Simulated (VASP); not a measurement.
Here is the system:

```xyz
2
Lattice="0.0000 3.4526 3.4526 3.4526 0.0000 3.4526 3.4526 3.4526 0.0000" Properties=species:S:1:pos:R:3 pbc="T T T"
Ti     0.0000     0.0000     0.0000
Sb     1.7263     1.7263     1.7263
```

These are r2SCAN meta-GGA, VASP's PBE PAW potentials (set 64) (plane waves; VASP 6.6.1) values and carry that method's errors. Run with 400 eV cut-off, 8×8×8 Γ-centred mesh, first-order Methfessel-Paxton smearing of 0.10 eV, potentials Ti_sv Sb.

Energy and stress use the plane-wave basis of the starting cell.

Question: The ions, cell shape and volume are relaxed. Predict the relaxed structure.

Answer: 
```xyz
2
Lattice="0.0000 3.1228 3.1228 3.1228 0.0000 3.1228 3.1228 3.1228 0.0000" Properties=species:S:1:pos:R:3 pbc="T T T"
Ti     0.0000     0.0000     0.0000
Sb     1.5614     1.5614     1.5614
```
Space group F-43m (216), at a tolerance of 0.03 Å.

Question: How do energy and volume change from the first to the last step?

Answer: The energy (σ→0) changes by -408.6 meV/atom and the volume by -26.0 %, in 15 ionic steps.

The structure was generated: TiSb was put into the zinc blende type (F-43m), which need not be its known phase. This run relaxes it. Symmetry was kept, so distortions that lower it aren't found. The electron count is odd and the run is not spin-polarised, which forces a metal.
